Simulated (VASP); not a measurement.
VASP, PAW. Band gap of GaSb (zinc blende) (no spin-orbit coupling).

| level | band gap (eV) |
|---|---|
| RPBE (own cell) | 0 (metallic) |

### Question
Estimate the band gap from rev-vdW-DF2 (own cell), PBE-D3(BJ) (own cell), PBE (own cell).

### Answer

```yaml
rev-vdW-DF2 (own cell): 0 (metallic) eV
PBE-D3(BJ) (own cell): 0 (metallic) eV
PBE (own cell): 0 (metallic) eV
```

Only levels that ran to the end are used. Left out are those held back, those with too coarse a band path, GW runs whose mesh misses a band edge, hybrids' fits of cells that aren't cubic and levels without matching references; a question may draw on a part of the rest.

The compound is GaSb in the zinc blende structure.
